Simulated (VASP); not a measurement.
OSZICAR of a VASP run on V2O3 (space group R-3c):

**OSZICAR**
```
       N       E                     dE             d eps       ncg     rms          rms(c)
DAV:   1     0.120627559734E+04    0.12063E+04   -0.45148E+04  7160   0.156E+03
DAV:   2     0.466350771083E+02   -0.11596E+04   -0.11260E+04  7252   0.540E+02
DAV:   3    -0.918806086290E+02   -0.13852E+03   -0.13683E+03  8295   0.179E+02
DAV:   4    -0.960458703778E+02   -0.41653E+01   -0.40603E+01  8265   0.311E+01
DAV:   5    -0.961329927529E+02   -0.87122E-01   -0.85966E-01  7986   0.430E+00    0.548E+01
DAV:   6    -0.757397955922E+02    0.20393E+02   -0.19157E+02  7997   0.770E+01    0.200E+01
DAV:   7    -0.758982047563E+02   -0.15841E+00   -0.27987E+01  8245   0.316E+01    0.180E+01
DAV:   8    -0.771365027903E+02   -0.12383E+01   -0.10435E+01  8238   0.158E+01    0.876E+00
DAV:   9    -0.785678659515E+02   -0.14314E+01   -0.11773E+00  8093   0.701E+00    0.451E+00
DAV:  10    -0.789326900451E+02   -0.36482E+00   -0.34655E-01  8275   0.374E+00    0.202E+00
DAV:  11    -0.789745130810E+02   -0.41823E-01   -0.60982E-02  8310   0.128E+00    0.147E+00
DAV:  12    -0.790117914846E+02   -0.37278E-01   -0.24807E-02  8237   0.714E-01    0.639E-01
DAV:  13    -0.790194007115E+02   -0.76092E-02   -0.66572E-03  8163   0.458E-01    0.229E-01
DAV:  14    -0.790201320183E+02   -0.73131E-03   -0.17129E-03  7944   0.256E-01    0.146E-01
DAV:  15    -0.790203897787E+02   -0.25776E-03   -0.25082E-04  8387   0.108E-01    0.426E-02
DAV:  16    -0.790204057722E+02   -0.15994E-04   -0.41933E-05  8116   0.330E-02    0.215E-02
DAV:  17    -0.790204101422E+02   -0.43700E-05   -0.13701E-05  7042   0.175E-02    0.821E-03
DAV:  18    -0.790204114974E+02   -0.13552E-05   -0.82686E-07  4495   0.654E-03    0.542E-03
DAV:  19    -0.790204118454E+02   -0.34800E-06   -0.38023E-07  4247   0.381E-03
   1 F= -.79020412E+02 E0= -.79015519E+02  d E =-.978608E-02  mag=     7.9999
```

Which electronic solver shows in the log?

It is blocked Davidson (ALGO = Normal, or the opening steps of other solvers). The INCAR had ALGO = Normal.

How was spin treated?

Collinear spin (ISPIN = 2): the summary line carries one mag value, 8.00 μB in the cell.

Can the final energy be trusted as converged?

The calculation finished and met its thresholds. It stopped with EDIFF = 1E-6, NELM = 100 (PBE GGA + U (Dudarev), plane waves, VASP's PBE PAW potentials (set 64)).  The moments were started parallel, and other spin orders were not tried in this run.

The structure was generated: V2O3 was put into a model cell of the corundum type, its known structure at room temperature. The cell was not relaxed at this level. The run is one of a series of settings (MAGMOM = 0.5 0.5 0.5 0.5 0.0 0.0 0.0 0.0 0.0 0.0 against the base run), some of them coarse on purpose. A gapless solution with U can be a metastable orbital state.
